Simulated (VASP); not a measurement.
# BaAlGeH (P1) in VASP: single point with PBE

Aim: the single point of BaAlGeH with PBE.

All numbers are computed with VASP 6.6.1; they aren't measurements. Logs are shortened: lines on timing, memory, paths and dates and some standing lists are left out, and cuts for length are marked.

## 1. The cell of the first run

The typed cell holds 4 atoms: a = 4.437 Å, b = 4.515 Å, c = 5.417 Å, α = 86.91°, β = 90.76°, γ = 57.60°.

## 2. Single point, PBE

INCAR reads:

```
PREC     = Accurate       # precision mode
ENCUT    = 500            # plane-wave cutoff, eV
EDIFF    = 1E-6           # SCF threshold, eV
ISMEAR   = 1              # smearing method
SIGMA    = 0.012          # smearing width, eV
LREAL    = False          # projectors in reciprocal space
LASPH    = True           # aspherical terms in the spheres
NELM     = 120            # most SCF steps
ALGO     = Normal         # electronic algorithm
ISIF     = 2              # what is computed and relaxed
LWAVE    = False          # write WAVECAR
LCHARG   = False          # write CHGCAR
GGA      = PE             # functional
NBANDS   = 22             # bands
GGA_COMPAT= False
```

KPOINTS reads:

```
Automatic mesh
0
Gamma
  5 5 4
  0 0 0.5
```

POSCAR reads:

```
BaAlGeH
1.0
    2.1167386300      3.8998840600     -0.0319133600
   -2.1934394700      3.9441678400      0.1224052400
   -0.1852627500      0.0627217800      5.4129935600
Ba Al Ge H
1 1 1 1
Direct
    0.9992230000      0.0538960000      0.9989430000
    0.6527700000      0.6903960000      0.5261260000
    0.3456610000      0.3259540000      0.4492940000
    0.7031880000      0.6539220000      0.8759100000
```

Potentials or basis: VASP PAW PBE potentials, release 64 (Ba_sv, Al, Ge_d, H).

Launch:

```sh
$ cat potpaw_PBE.64/Ba_sv/POTCAR potpaw_PBE.64/Al/POTCAR potpaw_PBE.64/Ge_d/POTCAR potpaw_PBE.64/H/POTCAR > POTCAR
$ mpirun -np 1 vasp_std > vasp.out
```

OUTCAR:

```text
PREC = Accurate
   ENCUT = 500
   EDIFF = 1E-6
   ISMEAR = 1
   LREAL = False
   LASPH = True
   NELM = 120
   ISIF = 2
   GGA = PE

 ion  position               nearest neighbor table
   1  0.999  0.054  0.999-   4 2.34   4 2.76   2 3.40   3 3.47   3 3.54   3 3.57   2 3.63   2 3.66
                             3 3.79   3 3.81   2 3.83   2 3.88   2 3.94
   2  0.653  0.690  0.526-   4 1.89   3 2.44   3 2.65   3 2.68   1 3.40   1 3.63   1 3.66   1 3.83
                             1 3.88   1 3.94
   3  0.346  0.326  0.449-   2 2.44   2 2.65   2 2.68   1 3.47   1 3.54   1 3.57   1 3.79   1 3.81

   4  0.703  0.654  0.876-   2 1.89   1 2.34   1 2.76

  LATTYP: Found a triclinic cell.
 ALAT       =     5.4165261551
 B/A-ratio  =     1.3011470852
 C/A-ratio  =     1.7792064342
 COS(alpha) =     0.0033780109
 COS(beta)  =     0.5811295598
 COS(gamma) =     0.7769429280

  Lattice vectors:

 A1 = (   0.1852627500,  -0.0627217800,  -5.4129935600)
 A2 = (   2.3020013800,   3.8371622800,  -5.4449069200)
 A3 = (   0.2619635900,  -7.9067736800,  -5.5034854400)

Analysis of symmetry for initial positions (statically):
=====================================================================
 Subroutine PRICEL returns:
 Original cell was already a primitive cell.

 Routine SETGRP: Setting up the symmetry group for a
 triclinic supercell.

 Subroutine GETGRP returns: Found  1 space group operations
 (whereof  1 operations were pure point group operations)
 out of a pool of  2 trial point group operations.

The static configuration has the point symmetry C_1 .

Analysis of symmetry for dynamics (positions and initial velocities):
=====================================================================
 Subroutine PRICEL returns:
 Original cell was already a primitive cell.

 Routine SETGRP: Setting up the symmetry group for a
 triclinic supercell.

 Subroutine GETGRP returns: Found  1 space group operations
 (whereof  1 operations were pure point group operations)
 out of a pool of  2 trial point group operations.

The dynamic configuration has the point symmetry C_1 .

 Subroutine INISYM returns: Found  1 space group operations
 (whereof  1 operations are pure point group operations),
 and found     1 'primitive' translations

----------------------------------------------------------------------------------------

                                     Primitive cell

  volume of cell :      91.3718

  direct lattice vectors                    reciprocal lattice vectors
     2.116738630  3.899884060 -0.031913360     0.233573896  0.129694182  0.006491397
    -2.193439470  3.944167840  0.122405240    -0.231056395  0.125333798 -0.009360311
    -0.185262750  0.062721780  5.412993560     0.006602011 -0.002069564  0.184990598

  length of vectors
     4.437420036  4.514711475  5.416526155     0.267244240  0.263027060  0.185119936

  position of ions in fractional coordinates (direct lattice)
     0.999223000  0.053896000  0.998943000
     0.652770000  0.690396000  0.526126000
     0.345661000  0.325954000  0.449294000
     0.703188000  0.653922000  0.875910000

  ion indices of the primitive-cell ions
   primitive index   ion index
                 1           1
                 2           2
                 3           3
                 4           4

----------------------------------------------------------------------------------------

 KPOINTS: Automatic mesh

Automatic generation of k-mesh.
 Grid dimensions read from file:
 generate k-points for:    5    5    4

 Generating k-lattice:

  Cartesian coordinates                     Fractional coordinates (reciprocal lattice)
     0.046714779  0.025938836  0.001298279     0.200000000 -0.000000000  0.000000000
    -0.046211279  0.025066760 -0.001872062     0.000000000  0.200000000  0.000000000
     0.001650503 -0.000517391  0.046247649     0.000000000  0.000000000  0.250000000

  Length of vectors
     0.053448848  0.052605412  0.046279984

  Shift w.r.t. Gamma in fractional coordinates (k-lattice)
     0.000000000  0.000000000  0.500000000

 Subroutine IBZKPT returns following result:
 ===========================================

 Found     50 irreducible k-points:

 Following reciprocal coordinates:
            Coordinates               Weight
  0.000000  0.000000  0.125000      2.000000
  0.200000 -0.000000  0.125000      2.000000
  0.400000 -0.000000  0.125000      2.000000
 -0.400000 -0.000000  0.125000      2.000000
 -0.200000 -0.000000  0.125000      2.000000
 -0.000000  0.200000  0.125000      2.000000
[... 16 lines left out ...]
  0.400000 -0.200000  0.125000      2.000000
 -0.400000 -0.200000  0.125000      2.000000
 [... further k-points ...]
   k-points           NKPTS =     50   k-points in BZ     NKDIM =     50   number of bands    NBANDS=     22
   number of dos      NEDOS =    301   number of ions     NIONS =      4
   total plane-waves  NPLWV =  46080
   dimension x,y,z NGX =    32 NGY =   36 NGZ =   40
   dimension x,y,z NGXF=    64 NGYF=   72 NGZF=   80
   ions per type =               1   1   1   1
   NGX,Y,Z   is equivalent  to a cutoff of  11.99, 13.26, 12.28 a.u.
   NGXF,Y,Z  is equivalent  to a cutoff of  23.98, 26.51, 24.55 a.u.
 SYSTEM =  unknown system
   PREC   = accura    normal or accurate (medium, high low for compatibility)
   ISTART =      0    job   : 0-new  1-cont  2-samecut
   ICHARG =      2    charge: 1-file 2-atom 10-const
   ISPIN  =      1    spin polarized calculation?
   LNONCOLLINEAR =      F non collinear calculations
   LSORBIT =      F    spin-orbit coupling
   LASPH  =      T    aspherical Exc in radial PAW
   ENCUT  =  500.0 eV  36.75 Ry    6.06 a.u.   8.09  8.23  9.88*2*pi/ulx,y,z
   NELM   =    120;   NELMIN=  2; NELMDL= -5     # of ELM steps
   EDIFF  = 0.1E-05   stopping-criterion for ELM
   LREAL  =      F    real-space projection
   EDIFFG = 0.1E-04   stopping-criterion for IOM
   NSW    =      0    number of steps for IOM
   IBRION =     -1    ionic relax: 0-MD 1-quasi-New 2-CG
   NFREE  =      0    steps in history (QN), initial steepest desc. (CG)
   ISIF   =      2    stress and relaxation
   ISYM   =      2    0-nonsym 1-usesym 2-fastsym
   POTIM  = 0.5000    time-step for ionic-motion
   TEBEG  =    0.0;   TEEND  =   0.0 temperature during run
   PSTRESS=    0.0 pullay stress
   NELECT =      28.0000    total number of electrons
   NUPDOWN=      -1.0000    fix difference up-down
   EMIN   =  10.00;   EMAX   =-10.00  energy-range for DOS
   EFERMI =   0.00;   METHOD = LEGACY
   ISMEAR =     1;   SIGMA  =   0.01  broadening in eV -4-tet -1-fermi 0-gaus
   EFERMI_NEDOS =   21; number of points for ismear=-14 and -15
   IALGO  =     38    algorithm
   IMIX   =      4    mixing-type and parameters
     AMIX     =   0.40;   BMIX     =  1.00
     AMIX_MAG =   1.60;   BMIX_MAG =  1.00
  volume/ion in A,a.u.               =      22.84       154.15
  Fermi-wavevector in a.u.,A,eV,Ry     =   1.103714  2.085718 16.574420  1.218185
  Thomas-Fermi vector in A             =   2.240177
   LORBIT       =      0    0 simple, 1 ext, 2 COOP (PROOUT), +10 PAW based schemes
   GGA     = PE    functional components
   LHFCALC =     F    Hartree Fock is set to
   AEXX    =    0.0000 exact exchange contribution
   IVDW    =     0    specifies the selected vdW correction
   LEPSILON=     F    determine dielectric tensor
   LRPA    =     F    only Hartree local field effects (RPA)
 non-spin polarized calculation
 Methfessel and Paxton  Order N= 1 SIGMA  =   0.01
  energy-cutoff  :      500.00
  volume of cell :       91.37
 maximum number of plane-waves:      2333
   NGX = 17   NGY = 17   NGZ = 19

 number of electron      27.9999988 magnetization

 Free energy of the ion-electron system (eV)
  ---------------------------------------------------
  ext. energy  EPLUGINS =         0.00000000
  ---------------------------------------------------
  free energy    TOTEN  =       -15.24093174 eV

  energy without entropy =      -15.24094565  energy(sigma->0) =      -15.24093638

 E-fermi :   3.4454     XC(G=0):  -9.1097

 val. band max:        3.4353036295   @ k =   0.0000   0.0000   0.3750
 cond. band min:       3.8531859711   @ k =   0.4000  -0.0000   0.1250
 fundamental gap:      0.4178823416
 Fermi energy:         3.4454062161

 k-point     1 :       0.0000    0.0000    0.1250
  band No.  band energies     occupation
      1     -24.2276      2.00000
      2     -20.1517      2.00000
      3     -20.1496      2.00000
      4     -20.1207      2.00000
      5     -20.1080      2.00000
      6     -20.1057      2.00000
[... 14 lines left out ...]
     21       7.9915      0.00000
     22       8.2281      0.00000

 k-point     2 :       0.2000   -0.0000    0.1250
  band No.  band energies     occupation
      1     -24.2132      2.00000
      2     -20.1519      2.00000
      3     -20.1487      2.00000
      4     -20.1207      2.00000
      5     -20.1080      2.00000
      6     -20.1054      2.00000
[... 14 lines left out ...]
     21       8.3353      0.00000
     22       8.8705      0.00000

 k-point     3 :       0.4000   -0.0000    0.1250
  band No.  band energies     occupation
      1     -24.1899      2.00000
      2     -20.1523      2.00000
      3     -20.1473      2.00000
      4     -20.1206      2.00000
      5     -20.1083      2.00000
      6     -20.1048      2.00000
[... 14 lines left out ...]
     21      10.4341      0.00000
     22      11.2465      0.00000
[... 476 lines left out ...]
 k-point    23 :       0.4000   -0.2000    0.1250
  band No.  band energies     occupation
      1     -24.1848      2.00000
      2     -20.1517      2.00000
      3     -20.1475      2.00000
      4     -20.1206      2.00000
      5     -20.1083      2.00000
      6     -20.1047      2.00000
[... 14 lines left out ...]
     21      10.2457      0.00000
     22      10.7403      0.00000

 k-point    24 :      -0.4000   -0.2000    0.1250
  band No.  band energies     occupation
      1     -24.1990      2.00000
      2     -20.1512      2.00000
      3     -20.1485      2.00000
      4     -20.1206      2.00000
      5     -20.1082      2.00000
      6     -20.1051      2.00000
[... 14 lines left out ...]
     21       9.3299      0.00000
     22      10.0286      0.00000

 [... further k-points ...]

------------------------ aborting loop because EDIFF is reached ----------------------------------------

  FORCE on cell =-STRESS in cart. coord.  units (eV):
  Direction    XX          YY          ZZ          XY          YZ          ZX
  --------------------------------------------------------------------------------------
  -------------------------------------------------------------------------------------
  Total        1.8447812     -2.1407760     -1.5640756     -1.1775827     -0.9717477      1.5412343
  in kB       32.3476747    -37.5378517    -27.4255866    -20.6485522    -17.0392989     27.0250714
  external PRESSURE =     -10.8719212 kB  Pullay stress =       0.0000000 kB

 VOLUME and BASIS-vectors are now :
 -----------------------------------------------------------------------------
  energy-cutoff  :      500.00
  volume of cell :       91.37
      direct lattice vectors                 reciprocal lattice vectors
     2.116738630  3.899884060 -0.031913360     0.233573896  0.129694182  0.006491397
    -2.193439470  3.944167840  0.122405240    -0.231056395  0.125333798 -0.009360311
    -0.185262750  0.062721780  5.412993560     0.006602011 -0.002069564  0.184990598

 POSITION                                       TOTAL-FORCE (eV/Angst)
 -----------------------------------------------------------------------------------
      1.81181      4.17208      5.38198         0.727231     -0.667221      0.031613
     -0.23007      5.30176      2.91159         0.943812     -0.072548      0.622886
     -0.06652      2.66184      2.46089        -1.040098      0.547791     -0.032658
     -0.10815      5.37647      4.79890        -0.630945      0.191978     -0.621842
 -----------------------------------------------------------------------------------
    total drift:                                0.000562      0.000631      0.000302

  FREE ENERGIE OF THE ION-ELECTRON SYSTEM (eV)
  ---------------------------------------------------
  free  energy   TOTEN  =       -15.2409317394 eV

  energy  without entropy=      -15.2409456544  energy(sigma->0) =      -15.24093638
```

Wall time 56 s (1 thread of Intel Xeon (Emerald Rapids), shared host); peak memory 0.28 GiB.

Results:

| Property | Result |
| --- | --- |
| Free energy | -15.2409 eV |
| Pressure | -1.1 GPa |
| Largest force | 1.176 eV/Å |
| Band gap on the k mesh | 0.42 eV (least direct gap 0.67 eV) |

Forces in eV/Å, atoms in the order of the input:
```
Ba   0.727 -0.667  0.032
Al   0.944 -0.073  0.623
Ge  -1.040  0.548 -0.033
H   -0.631  0.192 -0.622
```

Caveat: the stress differs along the axes, from -4 to 3 GPa; spin-orbit coupling is left out, which moves the levels of the heavy elements; a shifted mesh leaves out Γ, where band edges can lie; forces of over 1 eV/Å act on the atoms, so gaps and moduli don't describe the material at rest. A k mesh can miss the band edges.
